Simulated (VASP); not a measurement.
# Si (I4_1/amd) in VASP: further runs, part 2 of 2

VASP 6.6.1. Earlier steps stand in the parts before.

**6. Relaxation of cell and atoms, PBE, target pressure 55 GPa, at which the enthalpy is minimised**

INCAR reads:

```
SYSTEM = Si
PREC = Accurate ; ENCUT = 600
EDIFF = 1E-6 ; ISMEAR = -1
SIGMA = 0.1 ; LREAL = .False.
LASPH = .True. ; NELM = 60
ALGO = Normal ; ISIF = 3
LWAVE = .False. ; LCHARG = .False.
GGA = PE ; IBRION = 2
NSW = 32 ; EDIFFG = -0.005
PSTRESS = 550.0
```

KPOINTS reads:

```
regular mesh
0
Gamma
  18 18 18
  0 0 0
```

POSCAR reads:

```
Si
1.0
   -2.2093537450      2.2093537450      1.1898705806
    2.2093537450     -2.2093537450      1.1898705806
    2.2093537450      2.2093537450     -1.1898705806
Si
2
Direct
   -0.3750000000     -0.1250000000     -0.2500000000
    0.3750000000      0.1250000000      0.2500000000
```

Potentials or basis: VASP PAW PBE potentials, release 64 (Si).

Run with:

```
$ cat potpaw_PBE.64/Si/POTCAR > POTCAR
$ mpirun -np 1 vasp_std > vasp.out
```

OUTCAR:

```text
SYSTEM = Si
   PREC = Accurate
   ENCUT = 600
   EDIFF = 1E-6
   ISMEAR = -1
   LREAL = .False.
   LASPH = .True.
   NELM = 60
   ISIF = 3
   GGA = PE
   IBRION = 2
   NSW = 32
   EDIFFG = -0.005
   PSTRESS = 550.0

 ion  position               nearest neighbor table
   1  0.625  0.875  0.750-   2 2.29   2 2.29   2 2.29   2 2.29   2 2.84   2 2.84   2 2.84   2 2.84

   2  0.375  0.125  0.250-   1 2.29   1 2.29   1 2.29   1 2.29   1 2.84   1 2.84   1 2.84   1 2.84

  LATTYP: Found a body centered tetragonal cell.
 ALAT       =     4.4187074900
 C/A-ratio  =     0.5385604652

  Lattice vectors:

 A1 = (  -2.2093537450,   2.2093537450,   1.1898705806)
 A2 = (   2.2093537450,  -2.2093537450,   1.1898705806)
 A3 = (   2.2093537450,   2.2093537450,  -1.1898705806)

Analysis of symmetry for initial positions (statically):
=====================================================================
 Subroutine PRICEL returns:
 Original cell was already a primitive cell.

 Routine SETGRP: Setting up the symmetry group for a
 body centered tetragonal supercell.

 Subroutine GETGRP returns: Found 16 space group operations
 (whereof  4 operations were pure point group operations)
 out of a pool of 16 trial point group operations.

The static configuration has the point symmetry C_2h.
 The point group associated with its full space group is D_4h.

Analysis of symmetry for dynamics (positions and initial velocities):
=====================================================================
 Subroutine PRICEL returns:
 Original cell was already a primitive cell.

 Routine SETGRP: Setting up the symmetry group for a
 body centered tetragonal supercell.

 Subroutine GETGRP returns: Found 16 space group operations
 (whereof  4 operations were pure point group operations)
 out of a pool of 16 trial point group operations.

The dynamic configuration has the point symmetry C_2h.
 The point group associated with its full space group is D_4h.

 Subroutine INISYM returns: Found 16 space group operations
 (whereof  4 operations are pure point group operations),
 and found     1 'primitive' translations

----------------------------------------------------------------------------------------

                                     Primitive cell

  volume of cell :      23.2322

  direct lattice vectors                    reciprocal lattice vectors
    -2.209353745  2.209353745  1.189870581     0.000000000  0.226310522  0.420213768
     2.209353745 -2.209353745  1.189870581     0.226310522  0.000000000  0.420213768
     2.209353745  2.209353745 -1.189870581     0.226310522  0.226310522  0.000000000

  length of vectors
     3.343393477  3.343393477  3.343393477     0.477279858  0.477279858  0.320051410

  position of ions in fractional coordinates (direct lattice)
     0.625000000  0.875000000  0.750000000
     0.375000000  0.125000000  0.250000000

  ion indices of the primitive-cell ions
   primitive index   ion index
                 1           1
                 2           2

----------------------------------------------------------------------------------------

 KPOINTS: regular mesh

[... 28 lines left out ...]
  0.222222  0.000000  0.000000      8.000000
  0.277778  0.000000  0.000000      8.000000
[... 16 lines left out ...]
 -0.277778  0.055556 -0.000000     16.000000
 -0.222222  0.055556 -0.000000     16.000000
 [... further k-points ...]
   k-points           NKPTS =    480   k-points in BZ     NKDIM =    480   number of bands    NBANDS=      8
   number of dos      NEDOS =    301   number of ions     NIONS =      2
   total plane-waves  NPLWV =  21952
   dimension x,y,z NGX =    28 NGY =   28 NGZ =   28
   dimension x,y,z NGXF=    56 NGYF=   56 NGZF=   56
   ions per type =               2
   NGX,Y,Z   is equivalent  to a cutoff of  13.92, 13.92, 13.92 a.u.
   NGXF,Y,Z  is equivalent  to a cutoff of  27.85, 27.85, 27.85 a.u.
 SYSTEM =  Si
   PREC   = accura    normal or accurate (medium, high low for compatibility)
   ISTART =      0    job   : 0-new  1-cont  2-samecut
   ICHARG =      2    charge: 1-file 2-atom 10-const
   ISPIN  =      1    spin polarized calculation?
   LNONCOLLINEAR =      F non collinear calculations
   LSORBIT =      F    spin-orbit coupling
   LASPH  =      T    aspherical Exc in radial PAW
   ENCUT  =  600.0 eV  44.10 Ry    6.64 a.u.   6.68  6.68  6.68*2*pi/ulx,y,z
   NELM   =     60;   NELMIN=  2; NELMDL= -5     # of ELM steps
   EDIFF  = 0.1E-05   stopping-criterion for ELM
   LREAL  =      F    real-space projection
   EDIFFG = -.5E-02   stopping-criterion for IOM
   NSW    =     32    number of steps for IOM
   IBRION =      2    ionic relax: 0-MD 1-quasi-New 2-CG
   NFREE  =      1    steps in history (QN), initial steepest desc. (CG)
   ISIF   =      3    stress and relaxation
   ISYM   =      2    0-nonsym 1-usesym 2-fastsym
   POTIM  = 0.5000    time-step for ionic-motion
   TEBEG  =    0.0;   TEEND  =   0.0 temperature during run
   PSTRESS=  550.0 pullay stress
   NELECT =       8.0000    total number of electrons
   NUPDOWN=      -1.0000    fix difference up-down
   EMIN   =  10.00;   EMAX   =-10.00  energy-range for DOS
   EFERMI =   0.00;   METHOD = LEGACY
   ISMEAR =    -1;   SIGMA  =   0.10  broadening in eV -4-tet -1-fermi 0-gaus
   EFERMI_NEDOS =   21; number of points for ismear=-14 and -15
   IALGO  =     38    algorithm
   IMIX   =      4    mixing-type and parameters
     AMIX     =   0.40;   BMIX     =  1.00
     AMIX_MAG =   1.60;   BMIX_MAG =  1.00
  volume/ion in A,a.u.               =      11.62        78.39
  Fermi-wavevector in a.u.,A,eV,Ry     =   1.147470  2.168404 17.914626  1.316688
  Thomas-Fermi vector in A             =   2.284150
   LORBIT       =      0    0 simple, 1 ext, 2 COOP (PROOUT), +10 PAW based schemes
   GGA     = PE    functional components
   LHFCALC =     F    Hartree Fock is set to
   AEXX    =    0.0000 exact exchange contribution
   IVDW    =     0    specifies the selected vdW correction
   LEPSILON=     F    determine dielectric tensor
   LRPA    =     F    only Hartree local field effects (RPA)
 conjugate gradient relaxation of ions
 non-spin polarized calculation
  energy-cutoff  :      600.00
  volume of cell :       23.23
 maximum number of plane-waves:       790
   NGX = 13   NGY = 13   NGZ = 13

--------------------------------------- Ionic step        1  -------------------------------------------

 number of electron       8.0000000 magnetization

 Free energy of the ion-electron system (eV)
  ---------------------------------------------------
  ext. energy  EPLUGINS =         0.00000000
  ---------------------------------------------------
  free energy    TOTEN  =        -9.28071445 eV

  energy without entropy =       -9.25884165  energy(sigma->0) =       -9.26977805

------------------------ aborting loop because EDIFF is reached ----------------------------------------

  FORCE on cell =-STRESS in cart. coord.  units (eV):
  Direction    XX          YY          ZZ          XY          YZ          ZX
  --------------------------------------------------------------------------------------
  -------------------------------------------------------------------------------------
  Total        7.9483332      7.9483332      7.9527261     -0.0000000      0.0000000      0.0000000
  in kB      548.1462056    548.1462056    548.4491581     -0.0000000      0.0000000      0.0000000
  external PRESSURE =      -1.7528103 kB  Pullay stress =     550.0000000 kB
[... 63 lines left out ...]
--------------------------------------- Ionic step        3  -------------------------------------------

 number of electron       8.0000000 magnetization

 Free energy of the ion-electron system (eV)
  ---------------------------------------------------
  ext. energy  EPLUGINS =         0.00000000
  ---------------------------------------------------
  free energy    TOTEN  =        -9.27624040 eV

  energy without entropy =       -9.25437189  energy(sigma->0) =       -9.26530615

 E-fermi :  12.9848     XC(G=0): -12.0372

 val. band max:       12.9781788887   @ k =  -0.1111  -0.2778   0.0556
 cond. band min:      12.9855588421   @ k =   0.2222   0.0556   0.0000
 fundamental gap:      0.0073799534
 Fermi energy:        12.9848440187

 k-point     1 :       0.0000    0.0000    0.0000
  band No.  band energies     occupation
      1      -3.3697      2.00000
      2       9.7218      2.00000
      3       9.7218      2.00000
      4      11.4770      2.00000
      5      13.1581      0.30041
      6      21.2131      0.00000
      7      23.7264      0.00000
      8      24.1393      0.00000
[... 243 lines left out ...]
 k-point    24 :      -0.2222    0.0556   -0.0000
  band No.  band energies     occupation
      1      -2.2723      2.00000
      2       7.9001      2.00000
      3       9.3674      2.00000
      4      13.9977      0.00008
      5      16.1818      0.00000
      6      18.1555      0.00000
      7      18.2956      0.00000
      8      21.2910      0.00000

 [... further k-points ...]
[... 5 lines left out ...]
  --------------------------------------------------------------------------------------
  -------------------------------------------------------------------------------------
  Total        7.9704522      7.9704522      7.9718254      0.0000000      0.0000000      0.0000000
  in kB      549.9807301    549.9807301    550.0754788      0.0000000      0.0000000      0.0000000
  external PRESSURE =       0.0123130 kB  Pullay stress =     550.0000000 kB
[... 21 lines left out ...]
  energy  without entropy=       -9.2543718898  energy(sigma->0) =       -9.26530615

  enthalpy is  TOTEN    =        -1.3055089005 eV   P V=        7.9707315037

 reached required accuracy - stopping structural energy minimisation
```

CONTCAR:

```text
Si
   1.00000000000000
    -2.2089159006151338    2.2089159006151338    1.1896733109805313
     2.2089159006151338   -2.2089159006151338    1.1896733109805313
     2.2089159006151338    2.2089159006151338   -1.1896733109805313
  Si
     2
Direct
     0.6250000000000000    0.8750000000000000    0.7500000000000000
     0.3750000000000000    0.1250000000000000    0.2500000000000000

  0.00000000E+00  0.00000000E+00  0.00000000E+00
  0.00000000E+00  0.00000000E+00  0.00000000E+00
```

Run time: 1.8 min. Hardware: 1 thread of AMD EPYC 9R45 (Zen 5), shared host; peak memory 0.19 GiB.

What came out:

```yaml
Free_energy: -9.2762 eV
Relaxed_volume: 11.61 Å³/atom
Relaxed_cell: a = 3.343 Å, b = 3.343 Å, c = 3.343 Å, α = 97.28°, β = 97.28°, γ = 138.30°
Space_group_after_relaxing_to_0.05_Å: I4_1/amd (No. 141)
Energy_change_on_relaxing_the_enthalpy_is_what_falls: +2.2 meV/atom
Ionic_steps: 3
Pressure_after_relaxing: 55.0 GPa
Band_gap_on_the_k_mesh: zero (band 4 reaches 15.64 eV, above the bottom of band 5 at 7.66 eV)
```

Step by step:
```
step  energy change (eV)  largest force (eV/Å)  pressure (GPa)  volume (Å³)
   1              0.0000                0.0000           54.82        23.23
   2              0.0147                0.0000           55.40        23.19
   3              0.0045                0.0000           55.00        23.22
```

Final structure:
```cif
data_structure
_symmetry_space_group_name_H-M 'P 1'
_symmetry_Int_Tables_number 1
_cell_length_a 3.3427
_cell_length_b 3.3427
_cell_length_c 3.3427
_cell_angle_alpha 97.277
_cell_angle_beta 97.277
_cell_angle_gamma 138.303
_cell_volume 23.22
loop_
_atom_site_label
_atom_site_type_symbol
_atom_site_fract_x
_atom_site_fract_y
_atom_site_fract_z
_atom_site_occupancy
Si1 Si 0.62500 0.87500 0.75000 1
Si2 Si 0.37500 0.12500 0.25000 1
```

Caveat: the cell is relaxed towards a set pressure, so the enthalpy falls and the energy may rise.

**7. Summary**

```csv
task,cell,cutoff (eV),gap on the mesh (eV),pressure (GPa)
single point,"a = 3.343 Å, angles 97.3, 97.3, 138.3°, 2 atoms",520,none,54.8
relaxation of cell and atoms,"relaxed to 55 GPa from a = 3.227 Å, angles 97.5, 97.5, 137.5°, 2 atoms",600,none,55.0
relaxation of cell and atoms,"relaxed to 55 GPa from a = 3.343 Å, angles 97.3, 97.3, 138.3°, 2 atoms",600,none,55.0
```

Alike in all rows: level PBE; potentials or basis VASP PAW PBE potentials, release 64 (Si); no spin polarisation; k mesh 18 × 18 × 18; smearing fermi-dirac 0.1 eV.

Caveats: the cell is relaxed towards a set pressure, so the enthalpy falls and the energy may rise (some runs).

Total energies depend on the potentials used, so only differences within one code and one set of settings carry meaning.
